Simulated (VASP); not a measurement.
Consider the following.

```
PbZrO3
1.0
    4.14416     0.00000     0.00000
    0.00000     4.14416     0.00000
    0.00000     0.00000     4.14416
Zr Pb O
1 1 3
Direct
  0.00000   0.00000   0.00000
  0.50000   0.50000   0.50000
  0.50000   0.00000   0.00000
  0.00000   0.50000   0.00000
  0.00000   0.00000   0.50000
```

Calculation: PBEsol GGA, VASP's PBE PAW potentials (set 64) (plane waves; VASP). Run with 520 eV cut-off, 6×6×6 Γ-centred mesh, tetrahedra with Blöchl corrections, potentials Zr_sv Pb_d O.

The cores are frozen, which limits the accuracy of field gradients.

**Question.** Give the principal components of the electric field gradient (V/Å²) and the asymmetry η at each nucleus.

**Answer.** 
| atom | Vxx | Vyy | Vzz | η |
|---|---|---|---|---|
| Zr1 | 0.0 | 0.0 | 0.0 | - |
| Pb2 | 0.0 | 0.0 | 0.0 | - |
| O3 | 18.9 | 18.9 | -37.7 | 0.00 |
| O4 | 18.9 | 18.9 | -37.7 | 0.00 |
| O5 | 18.9 | 18.9 | -37.7 | 0.00 |

The structure comes from a computed database's ZrPbO3 entry (Pm-3m); how it stands against other phases isn't given here. It was relaxed first.
